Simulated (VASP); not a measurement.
Input:

```yaml
crystal:
  lattice:
    - [4.16450, 0.00000, 0.00000]
    - [-2.08225, 3.60656, 0.00000]
    - [0.00000, 0.00000, 5.80285]
  atoms:
    - { symbol: Mn, position: [0.00000, 0.00000, 0.00000] }
    - { symbol: Mn, position: [0.00000, 0.00000, 0.50000] }
    - { symbol: Sb, position: [0.66667, 0.33333, 0.75000] }
    - { symbol: Sb, position: [0.33333, 0.66667, 0.25000] }
```

Level of theory: PBE GGA, VASP's PBE PAW potentials (set 64) (plane waves; VASP 6.6.1). Run with 300 eV cut-off, 5×5×4 Γ-centred mesh, Fermi-Dirac smearing of 0.14 eV, potentials Mn_pv Sb.

The run has a spin-polarised start. It ends ferromagnetic. Other spin orders were not tried in this run.

Task: Give the spin-up energies of bands 12 to 25 at the high-symmetry points, in eV from the Fermi level.

Result: 
```tsv
band	Γ	M	K	A	L	H
12	-3.23	-3.28	-3.26	-3.27	-3.24	-4.37
13	-2.91	-3.05	-3.26	-3.12	-3.02	-3.07
14	-2.91	-2.79	-2.74	-3.12	-3.02	-3.07
15	-2.61	-2.54	-2.41	-2.54	-2.43	-2.54
16	-2.61	-2.42	-2.41	-2.54	-2.43	-2.54
17	-1.89	-2.34	-2.07	-2.54	-2.32	-2.29
18	-1.89	-2.19	-1.99	-2.54	-2.32	-2.29
19	-0.57	-2.03	-1.99	-0.65	-2.19	-1.75
20	0.47	-1.89	-1.86	-0.65	-2.19	-1.75
21	0.47	-1.88	-0.73	1.68	0.10	-1.74
22	2.21	-0.91	-0.73	1.68	0.10	-1.74
23	2.21	0.66	0.09	1.68	1.10	2.95
24	2.57	3.01	0.09	1.68	1.10	2.95
25	2.98	3.47	2.12	4.50	3.90	5.46
```

Task: Give the spin-down energies of bands 12 to 25 at the high-symmetry points, in eV from the Fermi level.

Result: 
| band | Γ | M | K | A | L | H |
|---|---|---|---|---|---|---|
| 12 | -0.86 | -2.33 | -2.30 | -1.60 | -2.00 | -4.01 |
| 13 | 0.04 | -2.13 | -2.30 | -1.60 | -1.55 | -1.23 |
| 14 | 0.04 | -1.99 | -1.99 | -1.60 | -1.55 | -1.23 |
| 15 | 0.32 | -0.99 | -0.12 | 0.56 | 0.33 | 0.49 |
| 16 | 0.32 | 0.54 | 0.67 | 0.56 | 0.33 | 0.49 |
| 17 | 0.52 | 0.74 | 0.67 | 0.56 | 0.88 | 0.72 |
| 18 | 0.52 | 0.77 | 0.70 | 0.56 | 0.88 | 0.72 |
| 19 | 1.45 | 0.91 | 1.28 | 0.79 | 0.89 | 1.09 |
| 20 | 1.45 | 1.36 | 1.28 | 0.79 | 0.89 | 1.09 |
| 21 | 2.39 | 1.52 | 1.56 | 2.92 | 1.89 | 1.40 |
| 22 | 2.50 | 1.75 | 1.56 | 2.92 | 1.89 | 1.40 |
| 23 | 3.08 | 2.97 | 2.18 | 2.92 | 2.73 | 3.98 |
| 24 | 3.78 | 4.21 | 2.18 | 2.92 | 2.73 | 3.98 |
| 25 | 3.78 | 4.53 | 3.83 | 5.24 | 4.47 | 5.94 |

It has no gap at this level: it comes out as a metal or semimetal.

The structure comes from a computed database's MnSb entry (P6_3/mmc); how it stands against other phases isn't given here. The cell was not relaxed at this level. The k-mesh is coarse (spacing up to 0.35 per Å, 2π included), so the numbers may not be converged in it.
